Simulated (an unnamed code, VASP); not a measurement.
# Cross-check of Ga26PtN27 (Pt_Ga) between VASP and the unnamed code, part 2 of 2

Aim: how closely do two programs agree when they are given the same cell, functional and k mesh? Of the first pair: The structure shown is the start of the unnamed-code relaxation below; VASP solves that cell, so the two are compared at the walk's first step.

VASP 6.6.1 and the unnamed code.

So far. Step 3 (VASP: single point, r2SCAN, start cell, pair 1): The run ends at a pressure of 1.17 GPa, with forces up to 2.7 eV/Å.

**5. The unnamed code: relaxation, r2SCAN**

This run makes the geometry at which the two programs are then compared.

The structure compared here is the end of the unnamed-code relaxation.

This is the run of step 2 again, met here at its other cell.

**6. VASP: single point, r2SCAN, relaxed atoms in a fixed cell, pair 2**

The same cell, functional and mesh now go to VASP, with its own data sets.

The input, INCAR:

```
SYSTEM = Ga26PtN27
PREC = Accurate
ENCUT = 580
EDIFF = 1E-06
NELM = 120
ISMEAR = 0
SIGMA = 0.01
LREAL = Auto
ALGO = Normal
METAGGA = R2SCAN
LASPH = .TRUE.
NELECT = 482
NBANDS = 279
LORBIT = 11
LWAVE = .FALSE.
LCHARG = .FALSE.
ISIF = 2
ISYM = 0
GGA_COMPAT = .FALSE.
LMIXTAU = .TRUE.
```

The input, POSCAR:

```
Ga26PtN27
1.0
    0.0000000000      6.7472908200      6.7472908200
    6.7472908200      0.0000000000      6.7472908200
    6.7472908200      6.7472908200      0.0000000000
Ga N Pt
26 27 1
Direct
    0.9995945668      0.0010967597      0.0002742973
    0.9996562600      0.0012051188      0.3327439922
    0.9983434320      0.0059515056      0.6648692805
    0.9997085233      0.3336192588      0.0003277039
    0.0002848550      0.3341419166      0.3331657790
    0.0002233775      0.3342313530      0.6664237706
    0.9983755798      0.6658131651      0.0049842930
    0.0001003137      0.6672566406      0.3333887364
    0.9978912455      0.6660323071      0.6650671594
    0.3325580291      0.0007630970      0.9999511917
    0.3318635851      0.0056147807      0.3314814279
    0.3315929972      0.0047239319      0.6648193920
    0.3319250473      0.3322698073      0.0048771079
    0.3333342282      0.3340292623      0.3333089629
    0.3321101529      0.3317499862      0.6650201690
    0.3315248925      0.6655103604      0.0041189886
    0.3319735665      0.6658424099      0.3309478681
    0.6669874263      0.0008970106      0.0000708738
    0.6671157942      0.0010381969      0.3327440271
    0.6668556770      0.0007836323      0.6656474715
    0.6671515758      0.3335259526      0.0002631251
    0.6672938450      0.3335557027      0.3327389157
    0.6720543980      0.3322358715      0.6648110942
    0.6668516312      0.6664380663      0.9999744037
    0.6718295213      0.6656896232      0.3314732033
    0.6707097566      0.6655748282      0.6648120252
    0.0834274440      0.0840324843      0.0831443724
    0.0833384153      0.0841109987      0.4163715728
    0.0831246031      0.0842897607      0.7500733143
    0.0834091750      0.4172924896      0.0831343142
    0.0834866734      0.4174067140      0.4165952789
    0.0835029650      0.4174148930      0.7500785140
    0.0830787373      0.7509189103      0.0834779898
    0.0833703532      0.7509586068      0.4165069256
    0.0696075966      0.7559554942      0.7548934334
    0.4171877798      0.0834240185      0.0825823859
    0.4169223548      0.0840724280      0.4163275221
    0.4171128912      0.0827766435      0.7502063277
    0.4169772346      0.4170400505      0.0833774789
    0.4170541609      0.4172433424      0.4164628056
    0.4220635840      0.4034484911      0.7547420648
    0.4170971631      0.7509906902      0.0819731020
    0.4217778711      0.7555104023      0.4026549122
    0.4195416928      0.7536572014      0.7532096719
    0.7500045534      0.0839480827      0.0831352779
    0.7500602643      0.0839682662      0.4165232277
    0.7495242090      0.0834316432      0.7502546831
    0.7501188766      0.4173078080      0.0831452862
    0.7502678574      0.4171861855      0.4163333591
    0.7502636239      0.4171061654      0.7500612460
    0.7495407175      0.7510642477      0.0825986382
    0.7501453527      0.7508560610      0.4163442675
    0.7488836921      0.7510050042      0.7502015050
    0.3318747549      0.6657583736      0.6652744673
```

The input, KPOINTS:

```
Points of the shifted mesh
8
Reciprocal
 0.2500000000  0.2500000000  0.2500000000 1
 0.2500000000  0.2500000000  0.7500000000 1
 0.2500000000  0.7500000000  0.2500000000 1
 0.2500000000  0.7500000000  0.7500000000 1
 0.7500000000  0.2500000000  0.2500000000 1
 0.7500000000  0.2500000000  0.7500000000 1
 0.7500000000  0.7500000000  0.2500000000 1
 0.7500000000  0.7500000000  0.7500000000 1
```

Potentials, in the order of the species: Ga_d, N and Pt (PBE family, release 64).

Started as:

```bash
$ export OMP_NUM_THREADS=3
$ mpirun -np 1 vasp_std
```

Output:

```text
[banner, memory and clock lines left out]
running    1 mpi-ranks, on    1 nodes
[...]
Offloading initialized ...    1 GPUs detected
[...]
[... a notice as in an earlier step ...]

 LDA part: xc-table for (None), standard interpolation
 POSCAR, INCAR and KPOINTS ok, starting setup
[...]
entering main loop
       N       E                     dE             d eps       ncg     rms          rms(c)
DAV:   1     0.973903916682E+04    0.97390E+04   -0.18587E+05  4576   0.352E+03
DAV:   2     0.192834214248E+04   -0.78107E+04   -0.74551E+04  4464   0.103E+03
DAV:   3    -0.373923978659E+03   -0.23023E+04   -0.21705E+04  5280   0.358E+02
DAV:   4    -0.721589449127E+03   -0.34767E+03   -0.33439E+03  4824   0.137E+02
DAV:   5    -0.768307679525E+03   -0.46718E+02   -0.46172E+02  7544   0.493E+01BRMIX: very serious problems
 the old and the new charge density differ
 old charge density:   483.00000 new  482.00000
    0.447E+01
DAV:   6    -0.631668781720E+03    0.13664E+03   -0.24495E+02  6696   0.628E+01    0.518E+01
DAV:   7    -0.630443091240E+03    0.12257E+01   -0.59506E+01  5288   0.206E+01    0.113E+01
DAV:   8    -0.631367206350E+03   -0.92412E+00   -0.86046E+00  5728   0.148E+01    0.725E+00
DAV:   9    -0.631540845819E+03   -0.17364E+00   -0.13671E+00  5608   0.105E+01    0.281E+00
[...]
DAV:  20    -0.631570976619E+03    0.18783E-05   -0.50593E-06  4080   0.810E-03    0.385E-03
DAV:  21    -0.631570975595E+03    0.10235E-05   -0.34592E-07  2784   0.838E-03    0.259E-03
DAV:  22    -0.631570976114E+03   -0.51864E-06   -0.37807E-07  2696   0.804E-03
   1 F= -.63157098E+03 E0= -.63157098E+03  d E =-.140181E-11
```

Parts of OUTCAR (step 6):

```text
  Total       -0.5264650     -0.5706163     -0.6699927     -0.2980640     -0.2984922     -0.3388721
  in kB       -1.3729724     -1.4881150     -1.7472794     -0.7773234     -0.7784402     -0.8837472
  external PRESSURE =      -1.5361223 kB  Pullay stress =       0.0000000 kB

 POSITION                                       TOTAL-FORCE (eV/Angst)
 -----------------------------------------------------------------------------------
      0.00925      6.74641      6.75196        -0.000268      0.000306      0.001061
      2.25325      8.99009      6.75310         0.007200      0.001668      0.004094
      4.52622     11.22218      6.77627        -0.007151     -0.005618      0.002312
      2.25324      6.74754      8.99635         0.002689      0.004440      0.001200
      4.50252      2.24989      2.25647        -0.000352      0.000027     -0.005746
      6.75171      4.49806      2.25666        -0.005889      0.005833      0.006878
      4.52607      6.76996     11.22877        -0.012016     -0.005936     -0.006978
      6.75165      2.25015      4.50285        -0.003049      0.006413      0.003665
      8.98132     11.22046     11.22698         0.000069     -0.002512     -0.012016
      6.75211      8.99083      2.24901         0.002992      0.001407      0.000660
      2.27449      4.47578      2.27706        -0.002369     -0.001695     -0.005385
      4.51760      6.72308      2.26923        -0.010255      0.001081      0.001346
      2.27483      2.27250      4.48152        -0.005641     -0.005578      0.002081
      4.50273      4.49804      4.50290         0.007906      0.008829      0.003651
[...]
-----------------------------------------------------------------------------------
    total drift:                               -0.018405      0.028925     -0.014293

  FREE ENERGIE OF THE ION-ELECTRON SYSTEM (eV)
  ---------------------------------------------------
  free  energy   TOTEN  =      -631.5709761139 eV

  energy  without entropy=     -631.5709761139  energy(sigma->0) =     -631.57097611

[... 1 part as in an earlier step ...]

[... 1 further part left out ...]
```

The run ends at a pressure of -0.15 GPa, with forces up to 0.016 eV/Å.

**7. Side by side**

Compared:

| quantity | unnamed code | VASP | difference |
| --- | --- | --- | --- |
| gap on the k mesh (eV) | 0.094 | 0.094 | 0.000 |

The largest component of a force difference here is 13 meV/Å. A gap on the mesh is an upper bound, since the band edges may lie between its points; neither run holds spin-orbit coupling, which can move the band edges of a compound of Pt. The cell carries a charge of +1 e against a uniform background, so its pressure also hangs on how the neutralising background is counted, and in a defect's cell a gap may be the spacing between its levels.

**8. Summary of results**

| Property | Result |
| --- | --- |
| r.m.s. force difference (single point, r2SCAN, start cell, pair 1) | 2.1 % of the r.m.s. force |
| difference in gap on the k mesh (single point, r2SCAN, relaxed atoms in a fixed cell, pair 2) | -2.2e-4 eV |

What this shows: The r.m.s. force difference is 2.1 % of the r.m.s. force (single point, r2SCAN, start cell, pair 1), within the 3 % picked in this series as the mark of a large difference. The data sets hold unlike numbers of valence electrons (490 in the unnamed code and 482 in VASP), so part of the differences may come from the potentials. How closely two codes agree says nothing of how well the functional describes the real material.

[Lines on the potential files, build, host, timing and source positions are cut from VASP's logs without a mark.]

[Logs are printed without paths, hosts, clocks, repeated set-up lines and the standing remarks that a program may print on its own settings, such as how far it seeks lower states.]

[Hosts, paths, dates, database ids (printed as entryN), source tags and the programs' standing remarks are cut or masked in the printed files.]

[VASP runs that did not converge can be left out without a line of their own.]
